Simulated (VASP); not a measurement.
```xyz
16
Lattice="5.6687 0.0000 0.0000 0.0000 4.0083 0.0000 0.0000 0.0000 31.1364" Properties=species:S:1:pos:R:3 pbc="T T T"
Be     5.3287     0.0000    22.1065
Be     2.9117     2.0042    20.6584
Be     0.0569     0.0000    18.5596
Be     2.8985     2.0042    16.5861
Be     0.0642     0.0000    14.5503
Be     2.8912     2.0042    12.5768
Be     0.0773     0.0000    10.4780
Be     2.4943     2.0042     9.0299
Te     1.4894     0.0000    20.5768
Te     4.2100     2.0042    22.7535
Te     1.4782     0.0000    16.5625
Te     4.3014     2.0042    18.5998
Te     1.4670     0.0000    12.5366
Te     4.3125     2.0042    14.5739
Te     1.3757     0.0000     8.3829
Te     4.3237     2.0042    10.5596
```

Calculation: PBE GGA, VASP's PBE PAW potentials (set 64) (plane waves; VASP 6.6.1). Run with PREC = Normal, 400 eV cut-off, 4×5×1 Γ-centred mesh, Gaussian smearing of 0.050 eV, potentials Be Te.

Question: Estimate the energy per atom (σ→0).

Answer: 
The energy per atom (σ→0) comes out as -3.738 eV/atom.

The absolute energy has meaning only against runs of the same code, potentials and settings.

The cell is a thin slab with vacuum, built from BeTe (zinc blende): (110) face.
